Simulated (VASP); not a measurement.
A run of VASP 6.6.1 is set up as follows.

The input INCAR:

```
SYSTEM = CsRe
PREC = Accurate
ENCUT = 600
EDIFF = 1E-7
ISMEAR = -1
SIGMA = 0.05
LREAL = .FALSE.
LASPH = .TRUE.
NELM = 100
ALGO = Fast
ISIF = 3
LWAVE = .FALSE.
LCHARG = .FALSE.
GGA = PS
IBRION = 2
NSW = 40
EDIFFG = -0.01
PSTRESS = 300
```

KPOINTS

```
regular mesh
0
G
  7 7 7
  0 0 0
```

Contents of POSCAR:

```
CsRe
1.0
    0.0000000000      3.4223023900      3.4223023900
    3.4223023900      0.0000000000      3.4223023900
    3.4223023900      3.4223023900      0.0000000000
Cs Re
1 1
Direct
    0.2500000000      0.2500000000      0.2500000000
    0.5000000000      0.5000000000      0.5000000000
```

Potentials or basis: VASP PAW PBE potentials, release 64 (Cs_sv, Re).

Launch:

```bash
$ cat potpaw_PBE.64/Cs_sv/POTCAR potpaw_PBE.64/Re/POTCAR > POTCAR
$ mpirun -np 1 vasp_std > vasp.out
```

Problem. Predict the relaxed volume.

Solution. 22.67 Å³/atom.

Problem. Predict the relaxed cell.

Solution. a = 4.003 Å, b = 4.003 Å, c = 4.003 Å, α = 60.00°, β = 60.00°, γ = 60.00°.

Problem. What does it give for the band gap on the k mesh?

Solution. None (metal or under the smearing width).

Problem. What does it give for the space group after relaxing (to 0.05 Å)?

Solution. F-43m (No. 216).

The path:
| step | energy change (eV) | largest force (eV/Å) | pressure (GPa) | volume (Å³) |
| --- | --- | --- | --- | --- |
| 1 | 0.0000 | 0.0000 | -2.94 | 80.17 |
| 2 | 68.0344 | 0.0000 | 1637.49 | 17.52 |
| 3 | -0.1557 | 0.0000 | -3.23 | 72.24 |
| 4 | -0.2665 | 0.0000 | -2.22 | 66.03 |
| 5 | 3.9532 | 0.0000 | 106.37 | 36.58 |
| 6 | -0.1228 | 0.0000 | 9.19 | 51.88 |
| 7 | 1.2103 | 0.0000 | 43.65 | 42.79 |
| 8 | 0.5396 | 0.0000 | 27.88 | 45.85 |
| 9 | 0.6413 | 0.0000 | 30.25 | 45.29 |
| 10 | 0.6033 | 0.0000 | 29.36 | 45.49 |
| 11 | 0.6306 | 0.0000 | 29.99 | 45.34 |

Caveat: the cell is relaxed towards a set pressure, so the enthalpy falls and the energy may rise; the volume moved by over 15 % at a fixed basis, so the end points are rough; the PAW data sets were made with another functional, which shifts forces and pressure a little. Spin-orbit coupling is left out, which matters for the levels of Cs, Re.

Cost: the PBEsol cell relaxation behind this (2 atoms in its input) took 11 min on one MPI rank of Intel Xeon Platinum 8488C (Sapphire Rapids). The host was shared with other jobs, which can slow a run.
